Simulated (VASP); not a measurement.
Given:

```xyz
2
Lattice="2.8373 0.0000 0.0000 0.0000 2.8373 0.0000 0.0000 0.0000 2.8373" Properties=species:S:1:pos:R:3 pbc="T T T"
Ga     1.4187     1.4187     1.4187
Co     0.0000     0.0000     0.0000
```

Calculation: PBEsol GGA, VASP's PBE PAW potentials (set 64) (plane waves; VASP). Settings: 480 eV cut-off, 16×16×16 Γ-centred mesh, first-order Methfessel-Paxton smearing of 0.10 eV, potentials Ga_d Co.

Stress in GPa, positive for a compressed cell; the cube axes lie along x, y and z, and the ions stay on their sites.

```tsv
strain	σxx	σyy	σzz
none	0.64	0.64	0.64
εxx = +0.5 %, εyy = +0.5 %	-1.46	-1.46	-1.08
εxx = -0.5 %, εyy = -0.5 %	2.84	2.84	2.54
εxx = +1.0 %, εyy = +1.0 %	-3.49	-3.49	-2.66
εxx = -1.0 %, εyy = -1.0 %	5.13	5.13	4.58
εxx = +1.5 %, εyy = +1.5 %	-5.43	-5.43	-4.11
εxx = -1.5 %, εyy = -1.5 %	7.55	7.55	6.75
εxx = +2.0 %, εyy = +2.0 %	-7.26	-7.26	-5.48
εxx = -2.0 %, εyy = -2.0 %	10.09	10.09	9.05
```

**Question.** Fit C11 and C12 to these rows, and predict the stress for εxx = +3.0 %, εyy = +3.0 %.

**Answer.** Least squares on Δσ_i = −C11 ε_i − C12 (ε_j + ε_k) over all components shown gives C11 = 252 GPa and C12 = 181 GPa, and so σxx, σyy, σzz = -12.35, -12.35, -10.24 GPa. The run gave -10.65, -10.65, -7.95 GPa; the difference holds the non-linear terms and numerical noise.

Left out are shears, moved atoms, failed runs and, from the fit, strains over 2.5 %.

The compound is CoGa in the CsCl type structure. The run is not spin-polarised, so no magnetic state was tried.
